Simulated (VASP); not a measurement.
Data:

```xyz
2
Lattice="0.0000 2.8057 2.8057 2.8057 0.0000 2.8057 2.8057 2.8057 0.0000" Properties=species:S:1:pos:R:3 pbc="T T T"
Rb     0.0000     0.0000     0.0000
F      2.8057     2.8057     2.8057
```

Level of theory: PBEsol GGA, VASP's PBE PAW potentials (set 64) (plane waves; VASP 6.6.1). Numerical set-up: 520 eV cut-off, 9×9×9 Γ-centred mesh, tetrahedra with Blöchl corrections, potentials Rb_sv F.

### Question
Tabulate the total density of states (states/eV per cell) against energy (eV; zero at the valence-band maximum or, without a gap, the Fermi level).

### Answer

```csv
E (eV),DOS (states/eV)
-9.95,0.00
-9.47,0.00
-8.99,0.00
-8.51,0.00
-8.03,0.00
-7.55,2.93
-7.07,10.2
-6.59,0.00
-6.11,0.00
-5.63,0.00
-5.03,0.00
-4.55,0.00
-4.07,0.00
-3.59,0.00
-3.11,0.00
-2.63,0.00
-2.15,0.00
-1.67,0.00
-1.19,0.00
-0.71,1.70
-0.23,10.1
0.25,0.00
0.73,0.00
1.21,0.00
1.69,0.00
2.17,0.00
2.65,0.00
3.13,0.00
3.61,0.00
4.09,0.00
4.69,0.00
5.17,0.00
5.65,0.00
6.13,0.07
6.61,0.13
7.09,0.21
7.57,0.70
8.05,1.53
8.53,1.92
9.01,1.38
```
Within 2 eV below the valence-band maximum the largest weight inside VASP's projection spheres is F p.

The compound is RbF in the rock salt structure. It was relaxed first.
